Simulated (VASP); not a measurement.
A VASP calculation is set up with these files.

### POSCAR
```
Sn
1
    0.0000000000     3.2445000000     3.2445000000
    3.2445000000     0.0000000000     3.2445000000
    3.2445000000     3.2445000000     0.0000000000
Sn
2
Direct
 -0.0107874865   0.0107874865   0.0261981815
  0.2500000000   0.2500000000   0.2500000000
```

KPOINTS:
```
Automatic mesh
0
Gamma
5 5 5
0 0 0
```

**INCAR**
```
SYSTEM = Sn
PREC = Accurate
ENCUT = 400
EDIFF = 1E-6
NELM = 100
ALGO = Normal
LREAL = .FALSE.
LASPH = .TRUE.
ISMEAR = 0
SIGMA = 0.05
GGA = PE
LMAXMIX = 4
LWAVE = .FALSE.
LCHARG = .FALSE.
ISIF = 2
IBRION = 2
NSW = 2
EDIFFG = -0.01
```

POTCAR, in this order: Sn_d (PBE.64 set). Program: vasp_std.

What VASP printed:

**standard output**
```
 POSCAR found type information on POSCAR Sn
 POSCAR found :  1 types and       2 ions
 Reading from existing POTCAR
 Reading from existing POTCAR
 LDA part: xc-table for (Slater+PW92), standard interpolation
 POSCAR, INCAR and KPOINTS ok, starting setup
 WAVECAR not read
 entering main loop
       N       E                     dE             d eps       ncg     rms          rms(c)
DAV:   1     0.190719526539E+03    0.19072E+03   -0.13182E+04  2268   0.193E+03
DAV:   2     0.101704733546E+02   -0.18055E+03   -0.17867E+03  2268   0.401E+02
DAV:   3    -0.703776522236E+01   -0.17208E+02   -0.17129E+02  2544   0.138E+02
DAV:   4    -0.754444781674E+01   -0.50668E+00   -0.50631E+00  2548   0.262E+01
DAV:   5    -0.756374520247E+01   -0.19297E-01   -0.19297E-01  3128   0.465E+00    0.330E+00
DAV:   6    -0.751766747823E+01    0.46078E-01   -0.29780E-02  2720   0.240E+00    0.194E+00
DAV:   7    -0.749576180042E+01    0.21906E-01   -0.57376E-02  2378   0.267E+00    0.176E-01
DAV:   8    -0.749785828930E+01   -0.20965E-02   -0.61582E-03  2432   0.103E+00    0.614E-02
DAV:   9    -0.749831379971E+01   -0.45551E-03   -0.63955E-04  2822   0.177E-01    0.207E-02
DAV:  10    -0.749832882883E+01   -0.15029E-04   -0.47634E-05  2682   0.650E-02    0.601E-03
DAV:  11    -0.749833335319E+01   -0.45244E-05   -0.77709E-06  1848   0.240E-02    0.174E-03
DAV:  12    -0.749833342023E+01   -0.67041E-07   -0.38452E-07  1510   0.947E-03
   1 F= -.74983334E+01 E0= -.74980031E+01  d E =-.749833E+01
 curvature:   0.00 expect dE= 0.000E+00 dE for cont linesearch  0.000E+00
 trial: gam= 0.00000 g(F)=  0.106E+00 g(S)=  0.000E+00 ort = 0.000E+00 (trialstep = 0.100E+01)
 search vector abs. value=  0.106E+00
 bond charge predicted
       N       E                     dE             d eps       ncg     rms          rms(c)
DAV:   1    -0.747439248373E+01    0.23941E-01   -0.25558E+01  2438   0.380E+01    0.984E-01
DAV:   2    -0.755948509326E+01   -0.85093E-01   -0.86154E-01  3314   0.863E+00    0.321E-01
DAV:   3    -0.756001347978E+01   -0.52839E-03   -0.80866E-03  2486   0.965E-01    0.257E-01
DAV:   4    -0.756006206664E+01   -0.48587E-04   -0.59400E-04  3404   0.274E-01    0.135E-01
DAV:   5    -0.756008107199E+01   -0.19005E-04   -0.71191E-05  3078   0.122E-01    0.162E-02
DAV:   6    -0.756008300929E+01   -0.19373E-05   -0.13530E-05  2434   0.551E-02    0.794E-03
DAV:   7    -0.756008354320E+01   -0.53391E-06   -0.11563E-06  1776   0.100E-02
   2 F= -.75600835E+01 E0= -.75595912E+01  d E =-.617501E-01
 trial-energy change:   -0.061750  1 .order   -0.062395   -0.106150   -0.018641
 step:   1.2252(harm=  1.2130)  dis= 0.05686  next Energy=    -7.562175 (dE=-0.638E-01)
```

File OUTCAR:
```
------------------------ aborting loop because EDIFF is reached ----------------------------------------
  FORCE on cell =-STRESS in cart. coord.  units (eV):
  Direction    XX          YY          ZZ          XY          YZ          ZX
  --------------------------------------------------------------------------------------
  Total        1.4281247      1.4594330      1.4579165     -0.1535326      0.3190748      0.1476757
  in kB       33.4968040     34.2311438     34.1955741     -3.6011214      7.4839319      3.4637469
  external PRESSURE =      33.9745073 kB  Pullay stress =       0.0000000 kB
  volume of cell :       68.31
      direct lattice vectors                 reciprocal lattice vectors
     0.000000000  3.244500000  3.244500000    -0.154106950  0.154106950  0.154106950
     3.244500000  0.000000000  3.244500000     0.154106950 -0.154106950  0.154106950
     3.244500000  3.244500000  0.000000000     0.154106950  0.154106950 -0.154106950
 POSITION                                       TOTAL-FORCE (eV/Angst)
 -----------------------------------------------------------------------------------
      0.07359      3.27527      3.23842        -0.180318     -0.074298      0.078431
      1.66866      1.64148      1.62833         0.180318      0.074298     -0.078431
 -----------------------------------------------------------------------------------
    total drift:                               -0.000046      0.000150      0.000006
  FREE ENERGIE OF THE ION-ELECTRON SYSTEM (eV)
  ---------------------------------------------------
  free  energy   TOTEN  =        -7.5600835432 eV

  energy  without entropy=       -7.5590987884  energy(sigma->0) =       -7.55959117
```
(Selected blocks of OUTCAR.)

Task: From input and log, find the fault in this run and mend it.

Result: The cause: NSW is too small for the relaxation to finish. Convergence was not reached. Against the sound run, the energy per atom (σ→0) increases by 0.001 eV/atom; the pressure drops by 0.03 GPa; the largest force goes up by 0.201 eV/Å. To mend it, set NSW = 40.

The mended run (PBE GGA, plane waves, VASP's PBE PAW potentials (set 64)) converges, and its OSZICAR ends with
```
   6 F= -.75633238E+01 E0= -.75625432E+01  d E =-.746657E-03
```

The compound is Sn in the diamond structure, grey tin, stable below 13 °C. In the starting cell atoms are displaced from their ideal sites.
